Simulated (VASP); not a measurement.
# Li16H3C in VASP: notebook

The runs below take Li16H3C through single point, with PBE+D3(BJ).

Program: VASP 6.6.1. These are calculated values, not measurements. Logs are shortened: lines on timing, memory, paths and dates and some standing lists are left out, and cuts for length are marked.

## 1. The cell of the first run

The cell holds a slab with vacuum, 20 atoms: a = 6.980 Å, b = 6.045 Å, c = 18.403 Å, α = 90.00°, β = 90.00°, γ = 54.74°.

## 2. Single point, PBE+D3(BJ)

File INCAR:

```
SYSTEM = Li16H3C
PREC = Accurate
ENCUT = 520
EDIFF = 1E-6
ISMEAR = 0
SIGMA = 0.05
LREAL = Auto
LASPH = .True.
NELM = 60
ALGO = Normal
ISIF = 2
LWAVE = .False.
LCHARG = .False.
GGA = PE
IVDW = 12
NBANDS = 44
```

File KPOINTS:

```
regular mesh
0
Gamma
  3 3 1
  0 0 0
```

File POSCAR:

```
Li16H3C
1.0
    6.9800000000      0.0000000000      0.0000000000
    3.4900000000      4.9356050000      0.0000000000
    0.0000000000      0.0000000000     18.4034080000
Li C H
16 1 3
Direct
   -0.2500000200      0.5000000300      0.0543377600
    0.2499999800      0.5000000300      0.0543377600
   -0.2500000300      1.0000000700      0.0543377600
    0.2499999700      1.0000000700      0.0543377600
    0.0105586417     -0.0579666437      0.1823178093
    0.5746763929     -0.1189414158      0.1721867269
    0.0799161049      0.3937130306      0.1769007379
    0.5048662310      0.4526928792      0.1845366254
   -0.1936937679      0.4492609948      0.2976085817
    0.1927313674      0.5736488761      0.3207627754
   -0.3220184799      1.0490743725      0.2966977051
    0.2926292591      0.9946260982      0.2978794945
   -0.0078886562      0.0445680564      0.4067305867
    0.3368634195      0.2092993038      0.4258632413
   -0.1038843664      0.6182034988      0.4164006157
    0.4732114062      0.5896583894      0.4102860038
    0.1765741609      0.6372386508      0.4405387468
    0.0762625558      0.2598886541      0.3675061876
    0.3147555143      0.5590454936      0.4837229794
    0.0186377744      0.7628363136      0.4764857377
```

Potentials or basis: VASP PAW PBE potentials, release 64 (Li_sv, C, H).

Run with:

```bash
$ cat potpaw_PBE.64/Li_sv/POTCAR potpaw_PBE.64/C/POTCAR potpaw_PBE.64/H/POTCAR > POTCAR
$ mpirun -np 1 vasp_std > vasp.out
```

OUTCAR:

```text
SYSTEM = Li16H3C
   PREC = Accurate
   ENCUT = 520
   EDIFF = 1E-6
   ISMEAR = 0
   LREAL = Auto
   LASPH = .True.
   NELM = 60
   ISIF = 2
   GGA = PE
   IVDW = 12
 IVDW          = 12

 ion  position               nearest neighbor table
   1  0.750  0.500  0.054-
   2  0.250  0.500  0.054-
   3  0.750  0.000  0.054-
   4  0.250  0.000  0.054-
   5  0.011  0.942  0.182-
   6  0.575  0.881  0.172-
   7  0.080  0.394  0.177-
   8  0.505  0.453  0.185-
   9  0.806  0.449  0.298-
  10  0.193  0.574  0.321-  17 2.23  16 2.60
  11  0.678  0.049  0.297-
  12  0.293  0.995  0.298-
  13  0.992  0.045  0.407-  17 2.11
  14  0.337  0.209  0.426-  17 2.16
  15  0.896  0.618  0.416-  17 2.07
  16  0.473  0.590  0.410-  17 2.00  10 2.60
  17  0.177  0.637  0.441-  19 1.12  20 1.12  16 2.00  15 2.07  13 2.11  14 2.16  10 2.23
  18  0.076  0.260  0.368-
  19  0.315  0.559  0.484-  17 1.12
  20  0.019  0.763  0.476-  17 1.12

  LATTYP: Found a base centered orthorhombic cell.
 ALAT       =     6.9800000000
 B/A-ratio  =     1.4142134670
 C/A-ratio  =     2.6365914040

  Lattice vectors:

 A1 = (   3.4900000000,  -4.9356050000,   0.0000000000)
 A2 = (   3.4900000000,   4.9356050000,   0.0000000000)
 A3 = (   0.0000000000,   0.0000000000,  18.4034080000)

Analysis of symmetry for initial positions (statically):
=====================================================================
 Subroutine PRICEL returns:
 Original cell was already a primitive cell.

 Routine SETGRP: Setting up the symmetry group for a
 base centered orthorhombic supercell.

 Subroutine GETGRP returns: Found  1 space group operations
 (whereof  1 operations were pure point group operations)
 out of a pool of  8 trial point group operations.

The static configuration has the point symmetry C_1 .

Analysis of symmetry for dynamics (positions and initial velocities):
=====================================================================
 Subroutine PRICEL returns:
 Original cell was already a primitive cell.

 Routine SETGRP: Setting up the symmetry group for a
 base centered orthorhombic supercell.

 Subroutine GETGRP returns: Found  1 space group operations
 (whereof  1 operations were pure point group operations)
 out of a pool of  8 trial point group operations.

The dynamic configuration has the point symmetry C_1 .

 Subroutine INISYM returns: Found  1 space group operations
 (whereof  1 operations are pure point group operations),
 and found     1 'primitive' translations

----------------------------------------------------------------------------------------

                                     Primitive cell

  volume of cell :     634.0070

  direct lattice vectors                    reciprocal lattice vectors
     6.980000000  0.000000000  0.000000000     0.143266476 -0.101304703  0.000000000
     3.490000000  4.935605000  0.000000000     0.000000000  0.202609407  0.000000000
     0.000000000  0.000000000 18.403408000     0.000000000  0.000000000  0.054337762

  length of vectors
     6.980000000  6.044857047 18.403408000     0.175464885  0.202609407  0.054337762

  position of ions in fractional coordinates (direct lattice)
     0.749999980  0.500000030  0.054337760
     0.249999980  0.500000030  0.054337760
     0.749999970  0.000000070  0.054337760
     0.249999970  0.000000070  0.054337760
     0.010558642  0.942033356  0.182317809
     0.574676393  0.881058584  0.172186727
[... 12 lines left out ...]
     0.314755514  0.559045494  0.483722979
     0.018637774  0.762836314  0.476485738

  ion indices of the primitive-cell ions
   primitive index   ion index
                 1           1
                 2           2
                 3           3
                 4           4
                 5           5
                 6           6
[... 12 lines left out ...]
                19          19
                20          20

----------------------------------------------------------------------------------------

 KPOINTS: regular mesh

Automatic generation of k-mesh.
 Grid dimensions read from file:
 generate k-points for:    3    3    1

 Generating k-lattice:

  Cartesian coordinates                     Fractional coordinates (reciprocal lattice)
     0.047755492 -0.033768234  0.000000000     0.333333333  0.000000000  0.000000000
     0.000000000  0.067536469  0.000000000     0.000000000  0.333333333  0.000000000
     0.000000000  0.000000000  0.054337762     0.000000000  0.000000000  1.000000000

  Length of vectors
     0.058488295  0.067536469  0.054337762

  Shift w.r.t. Gamma in fractional coordinates (k-lattice)
     0.000000000  0.000000000  0.000000000

 Subroutine IBZKPT returns following result:
 ===========================================

 Found      5 irreducible k-points:

 Following reciprocal coordinates:
            Coordinates               Weight
  0.000000  0.000000  0.000000      1.000000
  0.333333  0.000000  0.000000      2.000000
  0.333333  0.333333  0.000000      2.000000
  0.000000  0.333333  0.000000      2.000000
 -0.333333  0.333333  0.000000      2.000000
   k-points           NKPTS =      5   k-points in BZ     NKDIM =      5   number of bands    NBANDS=     44
   number of dos      NEDOS =    301   number of ions     NIONS =     20
   total plane-waves  NPLWV = 362880
   dimension x,y,z NGX =    54 NGY =   48 NGZ =  140
   dimension x,y,z NGXF=   108 NGYF=   96 NGZF=  280
   ions per type =              16   1   3
   NGX,Y,Z   is equivalent  to a cutoff of  12.86, 13.20, 12.65 a.u.
   NGXF,Y,Z  is equivalent  to a cutoff of  25.72, 26.40, 25.29 a.u.
 SYSTEM =  Li16H3C
   PREC   = accura    normal or accurate (medium, high low for compatibility)
   ISTART =      0    job   : 0-new  1-cont  2-samecut
   ICHARG =      2    charge: 1-file 2-atom 10-const
   ISPIN  =      1    spin polarized calculation?
   LNONCOLLINEAR =      F non collinear calculations
   LSORBIT =      F    spin-orbit coupling
   LASPH  =      T    aspherical Exc in radial PAW
   ENCUT  =  520.0 eV  38.22 Ry    6.18 a.u.  12.98 11.24 34.22*2*pi/ulx,y,z
   NELM   =     60;   NELMIN=  2; NELMDL= -5     # of ELM steps
   EDIFF  = 0.1E-05   stopping-criterion for ELM
   LREAL  =      T    real-space projection
   EDIFFG = 0.1E-04   stopping-criterion for IOM
   NSW    =      0    number of steps for IOM
   IBRION =     -1    ionic relax: 0-MD 1-quasi-New 2-CG
   NFREE  =      0    steps in history (QN), initial steepest desc. (CG)
   ISIF   =      2    stress and relaxation
   ISYM   =      2    0-nonsym 1-usesym 2-fastsym
   POTIM  = 0.5000    time-step for ionic-motion
   TEBEG  =    0.0;   TEEND  =   0.0 temperature during run
   PSTRESS=    0.0 pullay stress
   NELECT =      55.0000    total number of electrons
   NUPDOWN=      -1.0000    fix difference up-down
   EMIN   =  10.00;   EMAX   =-10.00  energy-range for DOS
   EFERMI =   0.00;   METHOD = LEGACY
   ISMEAR =     0;   SIGMA  =   0.05  broadening in eV -4-tet -1-fermi 0-gaus
   EFERMI_NEDOS =   21; number of points for ismear=-14 and -15
   IALGO  =     38    algorithm
   IMIX   =      4    mixing-type and parameters
     AMIX     =   0.40;   BMIX     =  1.00
     AMIX_MAG =   1.60;   BMIX_MAG =  1.00
  volume/ion in A,a.u.               =      31.70       213.92
  Fermi-wavevector in a.u.,A,eV,Ry     =   0.724710  1.369504  7.145846  0.525205
  Thomas-Fermi vector in A             =   1.815248
   LORBIT       =      0    0 simple, 1 ext, 2 COOP (PROOUT), +10 PAW based schemes
   GGA     = PE    functional components
   LHFCALC =     F    Hartree Fock is set to
   AEXX    =    0.0000 exact exchange contribution
   IVDW    =    12    specifies the selected vdW correction
   LEPSILON=     F    determine dielectric tensor
   LRPA    =     F    only Hartree local field effects (RPA)
 non-spin polarized calculation
 Gauss-broadening in eV      SIGMA  =   0.05
  energy-cutoff  :      520.00
  volume of cell :      634.01
 maximum number of plane-waves:     17087
 NGX is ok and might be reduce to    54
   NGX = 25   NGY = 23   NGZ = 69

 number of electron      55.0000002 magnetization

 Free energy of the ion-electron system (eV)
  ---------------------------------------------------
  ext. energy  EPLUGINS =         0.00000000
  ---------------------------------------------------
  free energy    TOTEN  =       -48.70664940 eV

  energy without entropy =      -48.69550280  energy(sigma->0) =      -48.70107610

 E-fermi :  -0.9020     XC(G=0):  -4.5073

 val. band max:       -0.9262904113   @ k =   0.0000   0.0000   0.0000
 cond. band min:      -0.8785475172   @ k =   0.3333   0.3333   0.0000
 fundamental gap:      0.0477428940
 Fermi energy:        -0.9019844000

 k-point     1 :       0.0000    0.0000    0.0000
  band No.  band energies     occupation
      1     -47.9870      2.00000
      2     -47.9276      2.00000
      3     -47.9258      2.00000
      4     -47.8408      2.00000
      5     -47.5558      2.00000
      6     -47.4626      2.00000
[... 31 lines left out ...]
     38       2.1083      0.00000
     39       2.2247      0.00000

 k-point     2 :       0.3333    0.0000    0.0000
  band No.  band energies     occupation
      1     -47.9868      2.00000
      2     -47.9274      2.00000
      3     -47.9261      2.00000
      4     -47.8409      2.00000
      5     -47.5557      2.00000
      6     -47.4624      2.00000
[... 31 lines left out ...]
     38       1.8586      0.00000
     39       2.3452      0.00000

 k-point     3 :       0.3333    0.3333    0.0000
  band No.  band energies     occupation
      1     -47.9868      2.00000
      2     -47.9276      2.00000
      3     -47.9258      2.00000
      4     -47.8409      2.00000
      5     -47.5558      2.00000
      6     -47.4625      2.00000
[... 31 lines left out ...]
     38       1.9254      0.00000
     39       2.4063      0.00000

 k-point     4 :       0.0000    0.3333    0.0000
  band No.  band energies     occupation
      1     -47.9867      2.00000
      2     -47.9277      2.00000
      3     -47.9258      2.00000
      4     -47.8410      2.00000
      5     -47.5557      2.00000
      6     -47.4625      2.00000
[... 31 lines left out ...]
     38       2.2653      0.00000
     39       2.3542      0.00000

 k-point     5 :      -0.3333    0.3333    0.0000
  band No.  band energies     occupation
      1     -47.9867      2.00000
      2     -47.9275      2.00000
      3     -47.9260      2.00000
      4     -47.8410      2.00000
      5     -47.5557      2.00000
      6     -47.4624      2.00000
[... 31 lines left out ...]
     38       1.7932      0.00000
     39       1.9291      0.00000
 [bands above 39 left out]

------------------------ aborting loop because EDIFF is reached ----------------------------------------

 Edisp (eV)   -2.45675

 E8    (eV) :    -1.0253

  FORCE on cell =-STRESS in cart. coord.  units (eV):
  Direction    XX          YY          ZZ          XY          YZ          ZX
  --------------------------------------------------------------------------------------
  -------------------------------------------------------------------------------------
  Total      -1.66982    -3.40089    -0.23787    -0.20217     0.12004    -0.09464
  in kB      -4.21975    -8.59426    -0.60112    -0.51091     0.30335    -0.23917
  external pressure =       -4.47 kB  Pullay stress =        0.00 kB

 VOLUME and BASIS-vectors are now :
 -----------------------------------------------------------------------------
  energy-cutoff  :      520.00
  volume of cell :      634.01
      direct lattice vectors                 reciprocal lattice vectors
     6.980000000  0.000000000  0.000000000     0.143266476 -0.101304703  0.000000000
     3.490000000  4.935605000  0.000000000     0.000000000  0.202609407  0.000000000
     0.000000000  0.000000000 18.403408000     0.000000000  0.000000000  0.054337762

 POSITION                                       TOTAL-FORCE (eV/Angst)
 -----------------------------------------------------------------------------------
      6.98000      2.46780      1.00000        -0.005597     -0.036599      0.042515
      3.49000      2.46780      1.00000         0.043333      0.001914     -0.060207
      5.23500      0.00000      1.00000        -0.024229      0.035356     -0.013013
      1.74500      0.00000      1.00000         0.003405     -0.022104      0.018742
      3.36140      4.64950      3.35527         0.000261      0.002125     -0.000863
      7.08614      4.34856      3.16882        -0.001747     -0.000962     -0.001114
[... 12 lines left out ...]
      4.14806      2.75923      8.90215         0.003552      0.001674      0.005990
      2.79239      3.76506      8.76896        -0.013408      0.012887      0.015626
 -----------------------------------------------------------------------------------
    total drift:                               -0.007692     -0.003022     -0.007564

  FREE ENERGIE OF THE ION-ELECTRON SYSTEM (eV)
  ---------------------------------------------------
  free  energy   TOTEN  =       -51.1633996583 eV

  energy  without entropy=      -51.1522530545  energy(sigma->0) =      -51.15782636
```

It took 3.8 min on 1 thread of Intel Xeon 6975P-C (Granite Rapids), shared host; peak memory 0.72 GiB.

Results:

```yaml
Free_energy: -51.1634 eV
Largest_force: 0.074 eV/Å
Band_gap_on_the_k_mesh: zero (an odd number of electrons rules out a gap without spin polarisation)
Dispersion_energy_per_atom: -0.123 eV
```

Forces in eV/Å, atoms in the order of the input:
```
Li  -0.006 -0.037  0.043
Li   0.043  0.002 -0.060
Li  -0.024  0.035 -0.013
Li   0.003 -0.022  0.019
Li   0.000  0.002 -0.001
Li  -0.002 -0.001 -0.001
Li  -0.004  0.000  0.001
Li   0.000  0.001  0.004
Li  -0.003  0.005  0.000
Li  -0.001  0.004 -0.003
Li  -0.001  0.001 -0.002
Li   0.003 -0.002  0.001
Li  -0.003  0.006  0.003
Li   0.002  0.000  0.008
Li  -0.007  0.009  0.002
Li   0.016 -0.003 -0.002
C   -0.003 -0.016 -0.011
H   -0.005  0.001 -0.009
H    0.004  0.002  0.006
H   -0.013  0.013  0.016
```

Levels at points of the mesh, in eV from the Fermi level:
```tsv
k point	band 25	band 26	band 27	band 28	band 29	band 30
(0.00, 0.00, 0.00)	-0.27	-0.20	-0.02	0.14	0.24	0.28
```

Caveat: the k points lie up to 0.37 Å⁻¹ apart, too coarse for converged energies and pressures of a metal; the cutoff is under 1.25 times the usual one of these potentials, so pressure, stress and relaxed cells hold a basis-set (Pulay) error; there is no dipole correction, which matters where the two faces differ.

## 3. Single point, PBE+D3(BJ)

File INCAR:

```
SYSTEM = Li16H3C
ALGO     = Normal         ! electronic algorithm
EDIFF    = 1E-6           ! SCF threshold, eV
ENCUT    = 520            ! plane-wave cutoff, eV
GGA      = PE             ! functional
ISIF     = 2              ! what is computed and relaxed
ISMEAR   = 0              ! smearing method
IVDW     = 12             ! dispersion correction
LASPH    = .TRUE.         ! aspherical terms in the spheres
LCHARG   = .TRUE.         ! write CHGCAR
LELF     = .TRUE.         ! ELF
LREAL    = Auto         
LVHAR    = .TRUE.       
LWAVE    = .FALSE.        ! write WAVECAR
NBANDS   = 44             ! bands
NELM     = 100            ! most SCF steps
PREC     = Accurate       ! precision mode
SIGMA    = 0.05           ! smearing width, eV
```

File KPOINTS:

```
k-points
0
G
  3 3 1
  0 0 0
```

File POSCAR:

```
Li16H3C
1.0
    6.9800000000      0.0000000000      0.0000000000
    3.4900000000      4.9356050000      0.0000000000
    0.0000000000      0.0000000000     18.4034080000
Li C H
16 1 3
Direct
   -0.2500000507      0.5000001013      0.0543378161
    0.2499999493      0.5000001013      0.0543378161
   -0.2500000000      1.0000000000      0.0543378161
    0.2500000000      1.0000000000      0.0543378161
    0.0230803370     -0.0468248573      0.1719815156
    0.5180664058     -0.0398161927      0.1754092503
    0.0099276610      0.4580567124      0.1747210625
    0.5317493339      0.4549156588      0.1742311533
   -0.2633810857      0.5194240625      0.3025683613
    0.2386527617      0.5213383162      0.2863115897
   -0.2543846371      1.0283827413      0.2941347059
    0.2199288860      1.0306637180      0.2944085139
    0.0212862557     -0.0523759499      0.4245616355
    0.5074073915     -0.0199248116      0.4071117154
    0.0323028596      0.4958601833      0.4168188849
    0.4628405151      0.5000728381      0.4178984675
    0.1968292994      0.5943093096      0.4978662104
    0.1494963991      0.4590547663      0.5188068427
    0.3731220958      0.5012664101      0.5224495919
    0.0847626398      0.7796979296      0.5313096357
```

Potentials or basis: VASP PAW PBE potentials, release 64 (Li_sv, C, H).

Run with:

```bash
$ cat potpaw_PBE.64/Li_sv/POTCAR potpaw_PBE.64/C/POTCAR potpaw_PBE.64/H/POTCAR > POTCAR
$ mpirun -np 1 vasp_std > vasp.out
```

It took 3.9 min on 1 thread of Intel Xeon 6975P-C (Granite Rapids), shared host; peak memory 0.71 GiB.

Results (log left out):

```yaml
Free_energy: -50.8803 eV
Largest_force: 0.055 eV/Å
Band_gap_on_the_k_mesh: zero (an odd number of electrons rules out a gap without spin polarisation)
Dispersion_energy_per_atom: -0.118 eV
```

Forces in eV/Å, atoms in the order of the input:
```
Li  -0.001  0.004 -0.055
Li  -0.002 -0.026  0.045
Li  -0.033  0.014 -0.004
Li   0.025  0.012 -0.007
Li   0.000 -0.002 -0.004
Li   0.000  0.003  0.003
Li  -0.008 -0.001  0.000
Li   0.010  0.000 -0.002
Li   0.002 -0.006  0.001
Li   0.002 -0.009 -0.008
Li   0.007 -0.004 -0.007
Li  -0.007  0.000 -0.008
Li  -0.001 -0.002  0.009
Li  -0.002 -0.049 -0.015
Li   0.029 -0.012  0.005
Li  -0.026 -0.008  0.006
C    0.005  0.027 -0.019
H   -0.025  0.008  0.025
H    0.023  0.002  0.013
H    0.003  0.048  0.022
```

Levels at points of the mesh, in eV from the Fermi level:
```tsv
k point	band 24	band 25	band 26	band 27	band 28	band 29	band 30	band 31
(0.00, 0.00, 0.00)	-0.21	-0.20	-0.08	0.12	0.13	0.17	0.22	0.27
```

Caveat: the k points lie up to 0.37 Å⁻¹ apart, too coarse for converged energies and pressures of a metal; the cutoff is under 1.25 times the usual one of these potentials, so pressure, stress and relaxed cells hold a basis-set (Pulay) error; there is no dipole correction, which matters where the two faces differ.

(Part 1 of 2 ends here.)

The gap in the log of VASP goes by the Fermi energy; the results here count the filled bands.